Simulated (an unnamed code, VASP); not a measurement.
# SnTeS: VASP beside the unnamed code, part 2 of 3

One calculation is typed for both programs; each brings its own data sets. How far apart do they land? The cell is taken from a series of runs on this material, whose earlier steps may have relaxed, scaled, displaced or heated it; both programs get it as it stands.

VASP 6.6.1 and the unnamed code.

So far: The starting structure; the unnamed code: zone-centre phonons, PBE, pair 1.

## Step 3: VASP: zone-centre phonons, PBE, pair 1

Level of this step: PBE; plane waves and PAW (Sn_d, S, Te) (VASP).

The same cell, functional, mesh and smearing now go to VASP, with its own data sets.

Lines of VASP's logs that name or quote its potential files are left out.

Input file INCAR:

```
SYSTEM = SnTeS
PREC = Accurate
ENCUT = 500
EDIFF = 1E-08
NELM = 120
ISMEAR = 1
SIGMA = 0.2
LREAL = .FALSE.
ALGO = Normal
GGA = PE
NBANDS = 19
LORBIT = 11
LWAVE = .FALSE.
LCHARG = .FALSE.
ISIF = 2
IBRION = 8
LASPH = .TRUE.
GGA_COMPAT = .FALSE.
NELMDL = -8
KPAR = 2
```

Input file POSCAR:

```
SnTeS
1.0
    4.0508948915      0.0000000000      0.0000000000
   -2.0254474457      3.5081778841      0.0000000000
    0.0000000000      0.0000000000     30.0000000000
Sn S Te
1 1 1
Direct
    0.0000000000      0.0000000000      0.3367611714
    0.3333333333      0.6666666667      0.3828900084
    0.6666666667      0.3333333333      0.2770154869
```

Input file KPOINTS:

```
Automatic mesh
0
Gamma
12 12 1
0 0 0
```

PAW data sets: Sn_d, S and Te (PBE family, release 64).

Command:

```console
$ mpirun -np 2 vasp_std
```

Numbers of over 12 decimals in the logs are rounded to 6 here.

What it wrote:

```text
[banner, memory and clock lines left out]
running    2 mpi-ranks, on    1 nodes
 distrk:  each k-point on    1 cores,    2 groups
 distr:  one band on    1 cores,    1 groups

 POSCAR found type information on POSCAR SnS Te
 POSCAR found :  3 types and       3 ions
 LDA part: xc-table for (Slater+PW92), standard interpolation
 POSCAR, INCAR and KPOINTS ok, starting setup
 FFT: planning ... GRIDC
 FFT: planning ... GRID_SOFT
 FFT: planning ... GRID
 WAVECAR not read
 entering main loop
       N       E                     dE             d eps       ncg     rms          rms(c)
DAV:   1     0.165210644345E+03    0.16521E+03   -0.99012E+03   874   0.963E+02
DAV:   2     0.844009199362E+01   -0.15677E+03   -0.15331E+03   965   0.208E+02
DAV:   3    -0.111663751621E+02   -0.19606E+02   -0.19514E+02   898   0.832E+01
DAV:   4    -0.118392444897E+02   -0.67287E+00   -0.67121E+00  1050   0.186E+01
DAV:   5    -0.118540240979E+02   -0.14780E-01   -0.14779E-01  1110   0.257E+00
DAV:   6    -0.118541681466E+02   -0.14405E-03   -0.14405E-03  1067   0.232E-01
DAV:   7    -0.118541745339E+02   -0.63873E-05   -0.63874E-05  1108   0.424E-02
DAV:   8    -0.118541746294E+02   -0.95535E-07   -0.95257E-07  1070   0.537E-03    0.663E+00
DAV:   9    -0.114739457661E+02    0.38023E+00   -0.16071E+00   926   0.860E+00    0.440E+00
DAV:  10    -0.114710986048E+02    0.28472E-02   -0.53632E-01   790   0.382E+00    0.179E+00
DAV:  11    -0.114642531987E+02    0.68454E-02   -0.11646E-01   856   0.168E+00    0.436E-01
DAV:  12    -0.114632261956E+02    0.10270E-02   -0.74946E-03   950   0.661E-01    0.331E-01
DAV:  13    -0.114632552566E+02   -0.29061E-04   -0.30109E-03   948   0.243E-01    0.178E-01
DAV:  14    -0.114632201421E+02    0.35114E-04   -0.12019E-03   980   0.190E-01    0.849E-02
[...]
DAV:  25    -0.114634180627E+02   -0.54185E-06   -0.39077E-09   836   0.246E-04    0.550E-04
DAV:  26    -0.114634187256E+02   -0.66282E-06   -0.36875E-09   748   0.266E-04    0.212E-04
DAV:  27    -0.114634190607E+02   -0.33516E-06   -0.48396E-09   809   0.205E-04    0.135E-04
DAV:  28    -0.114634191473E+02   -0.86641E-07   -0.13840E-10   792   0.117E-04    0.654E-05
DAV:  29    -0.114634192502E+02   -0.10288E-06   -0.40015E-10   626   0.792E-05    0.600E-05
DAV:  30    -0.114634192863E+02   -0.36068E-07    0.23261E-10   787   0.522E-05    0.440E-05
DAV:  31    -0.114634192992E+02   -0.12888E-07    0.40432E-10   655   0.310E-05    0.263E-05
DAV:  32    -0.114634193049E+02   -0.57548E-08    0.44523E-10   681   0.185E-05
   1 F= -.11463419E+02 E0= -.11463564E+02  d E =0.433945E-03
 Linear response reoptimize wavefunctions to high precision
DAV:   1    -0.114634193091E+02   -0.41491E-08    0.45078E-10   727   0.148E-05
DAV:   2    -0.114634193090E+02    0.34561E-10    0.46520E-10   490   0.595E-06
 Linear response DOF=           6
 Linear response progress:
  Degree of freedom:   1/  6
       N       E                     dE             d eps       ncg     rms          rms(c)
RMM:   1    -0.209984669273E+00   -0.20998E+00    0.61731E-01  3300   0.128E+01
RMM:   2    -0.215486911584E+00   -0.55022E-02   -0.15318E-02  5124   0.894E-01    0.938E-02
RMM:   3    -0.215357360598E+00    0.12955E-03   -0.13402E-03  5609   0.255E-01    0.508E-02
RMM:   4    -0.215083051975E+00    0.27431E-03   -0.14337E-04  5671   0.860E-02    0.221E-02
RMM:   5    -0.214963038579E+00    0.12001E-03   -0.25022E-05  5609   0.355E-02    0.634E-03
RMM:   6    -0.214967727537E+00   -0.46890E-05   -0.32442E-06  6247   0.135E-02    0.274E-03
RMM:   7    -0.214976302137E+00   -0.85746E-05   -0.53122E-07  6141   0.520E-03    0.476E-04
RMM:   8    -0.214978365087E+00   -0.20630E-05   -0.96777E-08  6382   0.218E-03    0.184E-04
RMM:   9    -0.214979804032E+00   -0.14389E-05   -0.25399E-08  6258   0.935E-04    0.676E-05
RMM:  10    -0.214979796592E+00    0.74398E-08   -0.38571E-08  6577   0.435E-04    0.192E-05
 first order change of Fermi-energy  -0.19893E-04
 force on displaced ion       1 direction 1 :  -2.610  -0.000   0.000
 Linear response progress:
  Degree of freedom:   2/  6
       N       E                     dE             d eps       ncg     rms          rms(c)
RMM:   1    -0.233326688726E+00   -0.23333E+00    0.67115E-01   849   0.132E+01
RMM:   2    -0.237884179257E+00   -0.45575E-02   -0.17524E-02  1324   0.920E-01    0.131E-01
RMM:   3    -0.237028029139E+00    0.85615E-03   -0.18339E-03  1479   0.280E-01    0.834E-02
RMM:   4    -0.236620496117E+00    0.40753E-03   -0.28335E-04  1430   0.110E-01    0.513E-02
RMM:   5    -0.236170416862E+00    0.45008E-03   -0.89793E-05  1480   0.622E-02    0.173E-02
RMM:   6    -0.236148351160E+00    0.22066E-04   -0.13319E-05  1611   0.247E-02    0.898E-03
RMM:   7    -0.236215507522E+00   -0.67156E-04   -0.29205E-06  1508   0.106E-02    0.283E-03
RMM:   8    -0.236213415211E+00    0.20923E-05   -0.51045E-07  1536   0.446E-03    0.135E-03
RMM:   9    -0.236221204538E+00   -0.77893E-05   -0.64583E-07  1513   0.212E-03    0.260E-04
RMM:  10    -0.236220591576E+00    0.61296E-06    0.21609E-07  1630   0.103E-03    0.139E-04
RMM:  11    -0.236222150405E+00   -0.15588E-05   -0.11267E-07  1491   0.648E-04    0.627E-05
RMM:  12    -0.236222931747E+00   -0.78134E-06   -0.46004E-08  1501   0.403E-04    0.977E-05
RMM:  13    -0.236221953514E+00    0.97823E-06   -0.45753E-08  1504   0.330E-04    0.365E-05
[...]
RMM:   4    -0.103430321723E+00   -0.32322E-03   -0.86188E-05  5576   0.494E-02    0.130E-02
RMM:   5    -0.103466248706E+00   -0.35927E-04   -0.48694E-06  5858   0.146E-02    0.551E-03
RMM:   6    -0.103456533770E+00    0.97149E-05   -0.29185E-07  5846   0.434E-03    0.244E-03
RMM:   7    -0.103471574593E+00   -0.15041E-04   -0.41176E-07  5532   0.205E-03    0.337E-04
RMM:   8    -0.103470996942E+00    0.57765E-06   -0.21287E-07  6264   0.577E-04    0.112E-04
RMM:   9    -0.103470317929E+00    0.67901E-06    0.53897E-07  5738   0.223E-04    0.446E-05
RMM:  10    -0.103470795616E+00   -0.47769E-06   -0.18536E-07  6284   0.884E-05    0.230E-05
RMM:  11    -0.103471027302E+00   -0.23169E-06    0.26661E-07  5942   0.362E-05    0.195E-05
RMM:  12    -0.103471006797E+00    0.20505E-07    0.29282E-07  5887   0.182E-05    0.202E-06
RMM:  13    -0.103470994447E+00    0.12350E-07   -0.45137E-08  6217   0.625E-06    0.158E-06
RMM:  14    -0.103471000960E+00   -0.65127E-08   -0.37991E-08  4674   0.282E-06    0.430E-07
 first order change of Fermi-energy   0.66965E-04
 force on displaced ion       2 direction 1 :  -1.614  -0.001  -0.000
 Linear response progress:
  Degree of freedom:   4/  6
       N       E                     dE             d eps       ncg     rms          rms(c)
RMM:   1    -0.134246135245E+00   -0.13425E+00    0.35277E-02  1673   0.177E+00
RMM:   2    -0.132568484652E+00    0.16777E-02   -0.30475E-03  1368   0.295E-01    0.118E-01
RMM:   3    -0.132377758399E+00    0.19073E-03   -0.28473E-04  1410   0.101E-01    0.597E-02
RMM:   4    -0.132393178786E+00   -0.15420E-04   -0.10809E-04  1432   0.524E-02    0.392E-02
RMM:   5    -0.132399889140E+00   -0.67104E-05   -0.24054E-05  1413   0.268E-02    0.133E-02
RMM:   6    -0.132388883991E+00    0.11005E-04   -0.18943E-06  1476   0.876E-03    0.348E-03
RMM:   7    -0.132383383735E+00    0.55003E-05   -0.35156E-07  1372   0.329E-03    0.118E-03
RMM:   8    -0.132385198981E+00   -0.18152E-05   -0.77080E-08  1454   0.156E-03    0.439E-04
RMM:   9    -0.132385172769E+00    0.26212E-07   -0.97530E-09  1501   0.494E-04    0.152E-04
RMM:  10    -0.132384159293E+00    0.10135E-05    0.13073E-07  1386   0.361E-04    0.832E-05
RMM:  11    -0.132384282591E+00   -0.12330E-06    0.14600E-07  1514   0.164E-04    0.472E-05
RMM:  12    -0.132384512924E+00   -0.23033E-06   -0.47363E-07  1401   0.256E-04    0.427E-05
RMM:  13    -0.132384639014E+00   -0.12609E-06    0.21799E-07  1511   0.961E-05    0.141E-05
RMM:  14    -0.132384716745E+00   -0.77731E-07    0.13288E-07  1478   0.974E-05    0.136E-05
RMM:  15    -0.132384777449E+00   -0.60704E-07   -0.56972E-08  1534   0.330E-05    0.454E-06
RMM:  16    -0.132384853469E+00   -0.76020E-07    0.25434E-08  1442   0.261E-05    0.460E-06
RMM:  17    -0.132384842336E+00    0.11133E-07    0.47072E-08  1526   0.143E-05    0.171E-06
RMM:  18    -0.132384854464E+00   -0.12128E-07   -0.52846E-08  1505   0.820E-06    0.973E-07
RMM:  19    -0.132384857785E+00   -0.33209E-08   -0.10892E-09  1373   0.546E-06    0.812E-07
 first order change of Fermi-energy  -0.50465E+00
 force on displaced ion       2 direction 3 :   0.000  -0.000  -6.457
 Linear response progress:
  Degree of freedom:   5/  6
       N       E                     dE             d eps       ncg     rms          rms(c)
RMM:   1    -0.440861541750E-01   -0.44086E-01    0.28203E-02  6346   0.888E-01
RMM:   2    -0.439746598256E-01    0.11149E-03   -0.19390E-03  5037   0.226E-01    0.671E-02
RMM:   3    -0.440974154624E-01   -0.12276E-03   -0.12656E-04  5494   0.674E-02    0.410E-02
RMM:   4    -0.442731265808E-01   -0.17571E-03   -0.31011E-05  5593   0.346E-02    0.720E-03
RMM:   5    -0.442911503780E-01   -0.18024E-04   -0.16534E-06  5917   0.888E-03    0.321E-03
RMM:   6    -0.442933156270E-01   -0.21652E-05   -0.36640E-07  5590   0.339E-03    0.494E-04
RMM:   7    -0.442950021725E-01   -0.16865E-05    0.50481E-08  6067   0.933E-04    0.272E-04
RMM:   8    -0.442959055185E-01   -0.90335E-06    0.12723E-07  5746   0.356E-04    0.528E-05
RMM:   9    -0.442958818936E-01    0.23625E-07    0.16950E-07  6158   0.111E-04    0.224E-05
RMM:  10    -0.442958463239E-01    0.35570E-07    0.94714E-09  5958   0.395E-05    0.106E-05
RMM:  11    -0.442958669649E-01   -0.20641E-07    0.12396E-08  5915   0.188E-05    0.365E-06
RMM:  12    -0.442958995794E-01   -0.32615E-07   -0.12768E-08  5981   0.788E-06    0.140E-06
RMM:  13    -0.442958990254E-01    0.55405E-09    0.57846E-09  5374   0.324E-06    0.500E-07
 first order change of Fermi-energy  -0.43191E-04
 force on displaced ion       3 direction 1 :  -1.930  -0.000   0.000
 Linear response progress:
  Degree of freedom:   6/  6
       N       E                     dE             d eps       ncg     rms          rms(c)
RMM:   1    -0.748012510247E-01   -0.74801E-01    0.39943E-02  1616   0.986E-01
RMM:   2    -0.744167424466E-01    0.38451E-03   -0.18555E-03  1349   0.217E-01    0.916E-02
RMM:   3    -0.742527071466E-01    0.16404E-03   -0.21584E-04  1407   0.773E-02    0.595E-02
RMM:   4    -0.743069539164E-01   -0.54247E-04   -0.51194E-05  1312   0.350E-02    0.343E-02
RMM:   5    -0.742978097778E-01    0.91441E-05   -0.16205E-05  1421   0.231E-02    0.109E-02
RMM:   6    -0.742948323255E-01    0.29775E-05   -0.11926E-06  1382   0.689E-03    0.729E-03
RMM:   7    -0.742928525857E-01    0.19797E-05   -0.54647E-07  1405   0.422E-03    0.184E-03
RMM:   8    -0.742943154295E-01   -0.14628E-05   -0.38975E-08  1467   0.127E-03    0.550E-04
RMM:   9    -0.742963408491E-01   -0.20254E-05   -0.72122E-10  1441   0.731E-04    0.331E-04
RMM:  10    -0.742974225349E-01   -0.10817E-05    0.14444E-07  1505   0.361E-04    0.201E-04
RMM:  11    -0.742989802383E-01   -0.15577E-05    0.18621E-07  1376   0.543E-04    0.102E-04
RMM:  12    -0.742990528893E-01   -0.72651E-07   -0.21291E-07  1523   0.161E-04    0.657E-05
RMM:  13    -0.742993931248E-01   -0.34024E-06    0.29878E-08  1440   0.189E-04    0.282E-05
RMM:  14    -0.742994618877E-01   -0.68763E-07    0.13877E-07  1434   0.109E-04    0.353E-05
RMM:  15    -0.742994887536E-01   -0.26866E-07    0.45904E-08  1536   0.986E-05    0.130E-05
RMM:  16    -0.742995025997E-01   -0.13846E-07   -0.34239E-08  1546   0.324E-05    0.711E-06
RMM:  17    -0.742995189235E-01   -0.16324E-07   -0.52750E-08  1438   0.436E-05    0.572E-06
RMM:  18    -0.742995242017E-01   -0.52782E-08    0.46365E-08  1447   0.105E-05    0.322E-06
 first order change of Fermi-energy  -0.10710E+01
 force on displaced ion       3 direction 3 :   0.000   0.000  -4.999
 Linear response finished
```

OUTCAR, selected parts (step 3):

```text
ion  position               nearest neighbor table
   1  0.000  0.000  0.337-   2 2.72   2 2.72   2 2.72   3 2.95   3 2.95   3 2.95
   2  0.333  0.667  0.383-   1 2.72   1 2.72   1 2.72
   3  0.667  0.333  0.277-   1 2.95   1 2.95   1 2.95

  LATTYP: Found a hexagonal cell.
 ALAT       =     4.0508948915
 C/A-ratio  =     7.4057710218

 Subroutine GETGRP returns: Found  6 space group operations
 (whereof  6 operations were pure point group operations)

The static configuration has the point symmetry C_3v.

 Found     19 irreducible k-points:

   k-points           NKPTS =     19   k-points in BZ     NKDIM =     19   number of bands    NBANDS=     19

   dimension x,y,z NGX =    30 NGY =   30 NGZ =  224
   dimension x,y,z NGXF=    60 NGYF=   60 NGZF=  448

   ENCUT  =  500.0 eV  36.75 Ry    6.06 a.u.   7.39  7.39 54.70*2*pi/ulx,y,z

   NELECT =      26.0000    total number of electrons

 k-points in reciprocal lattice and weights: Automatic mesh
   0.00000000  0.00000000  0.00000000       0.007
   0.08333333  0.00000000  0.00000000       0.042
   0.16666667  0.00000000  0.00000000       0.042
   0.25000000  0.00000000  0.00000000       0.042
   0.33333333  0.00000000  0.00000000       0.042
   0.41666667 -0.00000000  0.00000000       0.042
   0.50000000  0.00000000  0.00000000       0.021
   0.08333333  0.08333333  0.00000000       0.042
   0.16666667  0.08333333  0.00000000       0.083
[...]
0.33333333  0.25000000  0.00000000       0.083
   0.33333333  0.33333333  0.00000000       0.014

 average (electrostatic) potential at core
       1-110.6753       2 -94.6301       3 -97.1981

  Total       -1.7251670     -1.7251670      0.0012209     -0.0000000      0.0000000     -0.0000000
  in kB       -6.4831773     -6.4831773      0.0045882     -0.0000000      0.0000000     -0.0000000
  external PRESSURE =      -4.3205888 kB  Pullay stress =       0.0000000 kB

  energy-cutoff  :      500.00
  volume of cell :      426.34
      direct lattice vectors                 reciprocal lattice vectors
     4.050894891  0.000000000  0.000000000     0.246859034  0.142524130  0.000000000
    -2.025447446  3.508177884  0.000000000     0.000000000  0.285048260  0.000000000
     0.000000000  0.000000000 30.000000000     0.000000000  0.000000000  0.033333333

 POSITION                                       TOTAL-FORCE (eV/Angst)
 -----------------------------------------------------------------------------------
      0.00000      0.00000     10.10284         0.000000     -0.000000     -0.004657
     -0.00000      2.33879     11.48670         0.000000      0.000000      0.009095
      2.02545      1.16939      8.31046        -0.000000      0.000000     -0.004438
 -----------------------------------------------------------------------------------
    total drift:                               -0.000000     -0.000000      0.000313

 Eigenvectors and eigenvalues of the dynamical matrix
 ----------------------------------------------------

   1 f  =    7.854550 THz    49.351594 2PiTHz  261.999591 cm-1    32.483795 meV
             X         Y         Z           dx          dy          dz
      0.000000  0.000000 10.102835    -0.000000   -0.000000   -0.485946
     -0.000000  2.338785 11.486700    -0.000000    0.000000    0.873450
      2.025447  1.169393  8.310465     0.000000   -0.000000    0.030678

   2 f  =    4.195673 THz    26.362188 2PiTHz  139.952571 cm-1    17.351900 meV
             X         Y         Z           dx          dy          dz
      0.000000  0.000000 10.102835    -0.000000   -0.000000    0.580957
     -0.000000  2.338785 11.486700    -0.000000    0.000000    0.349042
      2.025447  1.169393  8.310465     0.000000   -0.000000   -0.735295

   3 f  =    3.816622 THz    23.980542 2PiTHz  127.308799 cm-1    15.784272 meV
             X         Y         Z           dx          dy          dz
      0.000000  0.000000 10.102835     0.308305    0.310738    0.000000
     -0.000000  2.338785 11.486700    -0.633046   -0.638042   -0.000000
      2.025447  1.169393  8.310465     0.016451    0.016581    0.000000

   4 f  =    3.816622 THz    23.980542 2PiTHz  127.308799 cm-1    15.784272 meV
             X         Y         Z           dx          dy          dz
      0.000000  0.000000 10.102835    -0.310738    0.308305    0.000000
     -0.000000  2.338785 11.486700     0.638042   -0.633046    0.000000
      2.025447  1.169393  8.310465    -0.016581    0.016451   -0.000000

   5 f  =    2.609416 THz    16.395443 2PiTHz   87.040741 cm-1    10.791672 meV
             X         Y         Z           dx          dy          dz
      0.000000  0.000000 10.102835    -0.433794   -0.437230   -0.000000
     -0.000000  2.338785 11.486700    -0.197794   -0.199360   -0.000000
      2.025447  1.169393  8.310465     0.518416    0.522523    0.000000

   6 f  =    2.609416 THz    16.395443 2PiTHz   87.040741 cm-1    10.791672 meV
             X         Y         Z           dx          dy          dz
      0.000000  0.000000 10.102835     0.437230   -0.433794   -0.000000
     -0.000000  2.338785 11.486700     0.199360   -0.197794   -0.000000
      2.025447  1.169393  8.310465    -0.522523    0.518416   -0.000000

   7 f/i=    0.000932 THz     0.005856 2PiTHz    0.031089 cm-1     0.003855 meV
             X         Y         Z           dx          dy          dz
      0.000000  0.000000 10.102835    -0.000000    0.000000   -0.652951
     -0.000000  2.338785 11.486700    -0.000000    0.000000   -0.339491
      2.025447  1.169393  8.310465    -0.000000    0.000000   -0.677053

   8 f/i=    0.013099 THz     0.082305 2PiTHz    0.436945 cm-1     0.054174 meV
             X         Y         Z           dx          dy          dz
      0.000000  0.000000 10.102835    -0.495578    0.428303    0.000000
     -0.000000  2.338785 11.486700    -0.254658    0.220088    0.000000
      2.025447  1.169393  8.310465    -0.511845    0.442362    0.000000

   9 f/i=    0.013099 THz     0.082305 2PiTHz    0.436945 cm-1     0.054174 meV
             X         Y         Z           dx          dy          dz
      0.000000  0.000000 10.102835    -0.428303   -0.495578    0.000000
     -0.000000  2.338785 11.486700    -0.220088   -0.254658    0.000000
      2.025447  1.169393  8.310465    -0.442362   -0.511845    0.000000

 ELASTIC MODULI CONTR FROM IONIC RELAXATION (kBar)
 Direction    XX          YY          ZZ          XY          YZ          ZX
 --------------------------------------------------------------------------------
 XX         -56.8162    -25.0449    -67.8314     -0.0000      3.1086      0.0000
 YY         -25.0449    -56.8162    -67.8314     -0.0000     -3.1086     -0.0000
 ZZ         -67.8314    -67.8314   -118.4358     -0.0000     -0.0000      0.0000
 XY          -0.0000     -0.0000     -0.0000    -15.8857     -0.0000      5.9901
 YZ           3.1086     -3.1086     -0.0000     -0.0000    -20.0288     -0.0000
 ZX           0.0000     -0.0000      0.0000      5.9901     -0.0000    -64.2730
 --------------------------------------------------------------------------------
```

## Step 4: Comparison

Known differences besides the potentials themselves: the unnamed code cuts the interaction across the vacuum, VASP repeats the sheet without a dipole correction; the data sets hold 36 valence electrons in the unnamed code (on its PAW soft_1 files) and 26 in VASP; the cutoff is 420 eV in the unnamed code and 500 eV in VASP. Total energies have different zeros and are not compared.

Both answers:

```
                  quantity  unnamed  VASP  difference
optical mode 1 to 2 (cm⁻¹)    87.1   87.0     +0.11 %
optical mode 3 to 4 (cm⁻¹)   128.9  127.3     +1.28 %
     optical mode 5 (cm⁻¹)   139.9  140.0     -0.05 %
     optical mode 6 (cm⁻¹)   261.7  262.0     -0.10 %
```

Modes are paired by rising frequency, not by their patterns, so a pair may set unlike modes beside each other; they are those without the splitting of longitudinal modes. Where the cell holds vacuum, a pressure given here is an average over it and none of the material.

[end of part 2 of 3]

[Lines on the potential files, build, host, timing and source positions are cut from VASP's logs without a mark.]

[Logs are printed without paths, hosts, clocks, repeated set-up lines and the standing remarks that a program may print on its own settings, such as how far it seeks lower states.]

[Hosts, paths, dates, database ids (printed as entryN), source tags and the programs' standing remarks are cut or masked in the printed files.]

[VASP runs that did not converge can be left out without a line of their own.]
